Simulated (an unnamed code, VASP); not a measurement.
# TaSeS (1T-TaSSe monolayer): VASP beside the unnamed code, part 2 of 2

One calculation is typed for both programs; each brings its own data sets. How far apart do they land? The structure shown is the start of the unnamed-code relaxation below; VASP solves that cell, so the two are compared at the walk's first step.

VASP 6.6.1 and the unnamed code.

So far: The structure; the unnamed code: relaxation, PBE with D3(BJ).

### Step 3. VASP: single point, PBE with D3(BJ), start cell

Level of this step: PBE with D3(BJ), zero-moment start; plane waves and PAW (Se, Ta_pv, S) (VASP).

The same cell, functional, mesh and smearing now go to VASP, with its own data sets.

Lines of VASP's logs that name or quote its potential files are left out.

INCAR

```
SYSTEM = TaSeS
PREC = Accurate
ENCUT = 400
EDIFF = 1E-06
NELM = 200
ISMEAR = -1
SIGMA = 0.05
LREAL = .FALSE.
ALGO = Normal
GGA = PE
IVDW = 12
NBANDS = 19
ISPIN = 2
MAGMOM = 0 -0 0
LASPH = .TRUE.
LMAXMIX = 4
LORBIT = 11
LWAVE = .FALSE.
LCHARG = .FALSE.
ISIF = 2
LDIPOL = .TRUE.
IDIPOL = 3
DIPOL = 0.5 0.5 0.501
LVHAR = .TRUE.
GGA_COMPAT = .FALSE.
NELMDL = -8
KPAR = 2
```

POSCAR

```
TaSeS
1.0
    3.4050000000      0.0000000000      0.0000000000
   -1.7025000000      2.9488160000      0.0000000000
    0.0000000000      0.0000000000     38.2245380000
Se Ta S
1 1 1
Direct
    0.6666667232      0.3333334464      0.4525888580
    0.0000000565      0.0000001131      0.5028961501
    0.3333333899      0.6666667797      0.5474111420
```

KPOINTS

```
Automatic mesh
0
Gamma
12 12 1
0 0 0
```

The projector-augmented-wave data sets are Se, Ta_pv and S (PBE family, release 64).

Launch:

```bash
$ mpirun -np 2 vasp_std
```

Numbers of over 12 decimals in the logs are rounded to 6 here.

What it wrote:

```text
[banner, memory and clock lines left out]
running    2 mpi-ranks, on    1 nodes
 distrk:  each k-point on    1 cores,    2 groups
 distr:  one band on    1 cores,    1 groups

 POSCAR found type information on POSCAR SeTaS
 POSCAR found :  3 types and       3 ions
 LDA part: xc-table for (Slater+PW92), standard interpolation
 POSCAR, INCAR and KPOINTS ok, starting setup
 FFT: planning ... GRIDC
 FFT: planning ... GRID_SOFT
 FFT: planning ... GRID
 WAVECAR not read
 entering main loop
       N       E                     dE             d eps       ncg     rms          rms(c)
DAV:   1     0.107676851540E+03    0.10768E+03   -0.84694E+03  1900   0.669E+02
DAV:   2    -0.988384532806E+01   -0.11756E+03   -0.11392E+03  1978   0.151E+02
DAV:   3    -0.231242168128E+02   -0.13240E+02   -0.13129E+02  2098   0.498E+01
DAV:   4    -0.233264122101E+02   -0.20220E+00   -0.20127E+00  2115   0.748E+00
DAV:   5    -0.233306099094E+02   -0.41977E-02   -0.41927E-02  1986   0.103E+00
DAV:   6    -0.233307680063E+02   -0.15810E-03   -0.15808E-03  2004   0.195E-01
DAV:   7    -0.233307755715E+02   -0.75652E-05   -0.75651E-05  2040   0.410E-02
DAV:   8    -0.233307759669E+02   -0.39540E-06   -0.39538E-06  1950   0.928E-03    0.136E+01
DAV:   9    -0.219663036449E+02    0.13645E+01   -0.10504E+01  1642   0.150E+01    0.707E+00
DAV:  10    -0.218544558508E+02    0.11185E+00   -0.49501E+00  1663   0.853E+00    0.365E+00
DAV:  11    -0.216366322285E+02    0.21782E+00   -0.15398E+00  1740   0.560E+00    0.763E-01
DAV:  12    -0.216293152275E+02    0.73170E-02   -0.12722E-01  1765   0.185E+00    0.335E-01
DAV:  13    -0.216274815821E+02    0.18336E-02   -0.14140E-02  1853   0.715E-01    0.195E-01
DAV:  14    -0.216269257041E+02    0.55588E-03   -0.27262E-03  1734   0.291E-01    0.837E-02
[...]
DAV:  22    -0.216269506281E+02   -0.19016E-04   -0.44858E-07  1692   0.270E-03    0.296E-03
DAV:  23    -0.216269953291E+02   -0.44701E-04   -0.14176E-06  1566   0.320E-03    0.175E-03
DAV:  24    -0.216270005703E+02   -0.52412E-05   -0.38018E-07  1652   0.154E-03    0.124E-03
DAV:  25    -0.216270058960E+02   -0.53257E-05   -0.60421E-08  1422   0.770E-04    0.687E-04
DAV:  26    -0.216270144091E+02   -0.85131E-05   -0.25372E-07  1448   0.124E-03    0.356E-04
DAV:  27    -0.216270158046E+02   -0.13955E-05   -0.17624E-08  1421   0.397E-04    0.239E-04
DAV:  28    -0.216270176585E+02   -0.18540E-05   -0.37367E-08  1386   0.504E-04    0.242E-04
DAV:  29    -0.216270181320E+02   -0.47343E-06   -0.33376E-09  1140   0.188E-04
   1 F= -.22481254E+02 E0= -.22471368E+02  d E =-.197712E-01  mag=     0.0000
```

Hardware: 2 MPI ranks of Intel Xeon Platinum 8488C (Sapphire Rapids), shared host.

Parts of OUTCAR (step 3):

```text
ion  position               nearest neighbor table
   1  0.667  0.333  0.453-   2 2.75   2 2.75   2 2.75
   2  0.000  0.000  0.503-   3 2.60   3 2.60   3 2.60   1 2.75   1 2.75   1 2.75
   3  0.333  0.667  0.547-   2 2.60   2 2.60   2 2.60

  LATTYP: Found a hexagonal cell.
 ALAT       =     3.4050000000
 C/A-ratio  =    11.2260023495

 Subroutine GETGRP returns: Found  6 space group operations
 (whereof  6 operations were pure point group operations)

The static configuration has the point symmetry C_3v.

 Found     19 irreducible k-points:

   k-points           NKPTS =     19   k-points in BZ     NKDIM =     19   number of bands    NBANDS=     19

   dimension x,y,z NGX =    24 NGY =   24 NGZ =  250
   dimension x,y,z NGXF=    48 NGYF=   48 NGZF=  500

   ENCUT  =  400.0 eV  29.40 Ry    5.42 a.u.   5.55  5.55 62.33*2*pi/ulx,y,z

   NELECT =      23.0000    total number of electrons

 k-points in reciprocal lattice and weights: Automatic mesh
   0.00000000  0.00000000  0.00000000       0.007
   0.08333333  0.00000000  0.00000000       0.042
   0.16666667 -0.00000000  0.00000000       0.042
   0.25000000  0.00000000  0.00000000       0.042
   0.33333333  0.00000000  0.00000000       0.042
   0.41666667  0.00000000  0.00000000       0.042
   0.50000000  0.00000000  0.00000000       0.021
   0.08333333  0.08333333  0.00000000       0.042
   0.16666667  0.08333333  0.00000000       0.083
[...]
0.33333333  0.25000000  0.00000000       0.083
   0.33333333  0.33333333  0.00000000       0.014

 dipolmoment           0.000000      0.000000      0.031537 electrons x Angstroem

 average (electrostatic) potential at core
       1 -61.7931       2 -47.2942       3 -95.0643

 E-fermi :  -3.4274

 spin component 1
 k-point     1 :       0.0000    0.0000    0.0000
  band No.  band energies     occupation
    ...
      6      -9.2353      1.00000
      7      -6.1002      1.00000
      8      -5.7271      1.00000
      9      -5.7271      1.00000
     10      -3.5786      0.95362
     11      -3.1520      0.00403
     12      -3.1520      0.00403
     13      -2.7863      0.00000
     14      -2.7863      0.00000
     15      -0.0256      0.00000
    ...

 k-point     2 :       0.0833    0.0000    0.0000
  band No.  band energies     occupation
    ...
      7      -6.4535      1.00000
      8      -5.6958      1.00000
      9      -5.5313      1.00000
     10      -4.0822      1.00000
     11      -3.5650      0.93999
     12      -3.4123      0.42477
     13      -2.5829      0.00000
     14      -2.4014      0.00000
     15      -0.3179      0.00000
     16      -0.0268      0.00000
    ...

 k-point     3 :       0.1667   -0.0000    0.0000
  band No.  band energies     occupation
    ...
      8      -5.6527      1.00000
      9      -5.5900      1.00000
     10      -5.1906      1.00000
     11      -4.0165      0.99999
     12      -3.5299      0.88591
     13      -2.5080      0.00000
     14      -1.9963      0.00000
     15      -0.5735      0.00000
     16       0.0188      0.00000
     17       1.2115      0.00000
    ...

 k-point     4 :       0.2500    0.0000    0.0000
  band No.  band energies     occupation
    ...
      8      -6.6545      1.00000
      9      -5.7086      1.00000
     10      -5.5690      1.00000
     11      -4.2724      1.00000
     12      -3.8824      0.99989
     13      -2.2555      0.00000
     14      -1.6621      0.00000
     15      -0.3460      0.00000
     16       0.1362      0.00000
     17       1.7249      0.00000
    ...

 k-point     5 :       0.3333    0.0000    0.0000
  band No.  band energies     occupation
    ...
      8      -7.2381      1.00000
      9      -5.9421      1.00000
     10      -5.8696      1.00000
     11      -4.3607      1.00000
     12      -4.2456      1.00000
     13      -1.7118      0.00000
     14      -1.2821      0.00000
     15       0.1966      0.00000
     16       0.2546      0.00000
     17       1.4480      0.00000
    ...

 k-point     6 :       0.4167    0.0000    0.0000
  band No.  band energies     occupation
    ...
      8      -7.1731      1.00000
      9      -6.0555      1.00000
     10      -6.0195      1.00000
     11      -4.4684      1.00000
     12      -4.3923      1.00000
     13      -0.9964      0.00000
     14      -0.8854      0.00000
     15       0.3221      0.00000
     16       0.5598      0.00000
     17       1.2175      0.00000
    ...

 Edisp (eV)   -0.85424

  Total      -3.58325    -3.58324    -8.92780     0.00000    -0.00000     0.00000
  in kB     -14.95823   -14.95822   -37.26903     0.00000    -0.00000     0.00000
  external pressure =      -22.40 kB  Pullay stress =        0.00 kB

  energy-cutoff  :      400.00
  volume of cell :      383.80
      direct lattice vectors                 reciprocal lattice vectors
     3.405000000  0.000000000  0.000000000     0.293685756  0.169559579  0.000000000
    -1.702500000  2.948816000  0.000000000     0.000000000  0.339119158  0.000000000
     0.000000000  0.000000000 38.224538000     0.000000000  0.000000000  0.026161206

 POSITION                                       TOTAL-FORCE (eV/Angst)
 -----------------------------------------------------------------------------------
      1.70250      0.98294     17.30000         0.000000     -0.000000      2.450453
     -0.00000      0.00000     19.22297        -0.000000      0.000000      0.014110
      0.00000      1.96588     20.92454         0.000000      0.000000     -2.464563
 -----------------------------------------------------------------------------------
    total drift:                               -0.000000     -0.000397      0.000098

  FREE ENERGIE OF THE ION-ELECTRON SYSTEM (eV)
  ---------------------------------------------------
  free  energy   TOTEN  =       -22.4812539871 eV

  energy  without entropy=      -22.4614828015  energy(sigma->0) =      -22.47136839

 vacuum level on the upper side and lower side of the slab         1.893         1.324

 total charge
# of ion       s       p       d       tot
------------------------------------------
    1        1.481   2.266   0.040   3.787
    2        0.271   6.143   2.157   8.571
    3        1.360   2.292   0.000   3.652
--------------------------------------------------
tot          3.112  10.700   2.197  16.009

 magnetization (x)
# of ion       s       p       d       tot
------------------------------------------
    1       -0.000   0.000   0.000  -0.000
    2        0.000   0.000   0.000   0.000
    3       -0.000   0.000   0.000   0.000
--------------------------------------------------
tot         -0.000   0.000   0.000   0.000

[... 4 further parts left out ...]
```

This run allows spin, but its moments start at zero, where symmetry between the spins tends to hold them. Its electron count is odd, so without a moment it is a metal by construction.

### Step 4. Differences

Known differences besides the potentials themselves: the unnamed code cuts the interaction across the vacuum, VASP repeats the sheet with a dipole correction (LDIPOL); the data sets hold 35 valence electrons in the unnamed code (on its default PAW (the set named soft_2) files) and 23 in VASP; the cutoff is 420 eV in the unnamed code and 400 eV in VASP. Total energies have different zeros and are not compared.

Forces (eV/Å; atoms numbered as in POSCAR):

| atom | unnamed code x, y, z | VASP x, y, z |
| --- | --- | --- |
| Se1 | 0.000, 0.000, 2.466 | 0.000, 0.000, 2.450 |
| Ta2 | 0.000, 0.000, -0.002 | 0.000, 0.000, 0.014 |
| S3 | 0.000, 0.000, -2.463 | 0.000, 0.000, -2.465 |

The forces differ by 7.4 meV/Å r.m.s., which is 0.6 % of the r.m.s. force of 1.158 eV/Å (both taken over all components). Moments aren't recorded for both runs of this pair, so they may hold unlike magnetic states. Where the cell holds vacuum, a pressure given here is an average over it and none of the material.

### Step 5. Outcome

- r.m.s. force difference (single point, PBE with D3(BJ), start cell): 0.64 % of the r.m.s. force

What this shows: The r.m.s. force difference is 0.64 % of the r.m.s. force (single point, PBE with D3(BJ), start cell), within the 3 % picked in this series as the mark of a large difference. The data sets hold unlike numbers of valence electrons (35 in the unnamed code and 23 in VASP), so part of the differences may come from the potentials. Such differences can come from data sets, numerical settings and the points named under the comparisons, not from the functional's error against experiment.

[Lines on the potential files, build, host, timing and source positions are cut from VASP's logs without a mark.]

[Logs are printed without paths, hosts, clocks, repeated set-up lines and the standing remarks that a program may print on its own settings, such as how far it seeks lower states.]

[Hosts, paths, dates, database ids (printed as entryN), source tags and the programs' standing remarks are cut or masked in the printed files.]

[VASP runs that did not converge can be left out without a line of their own.]
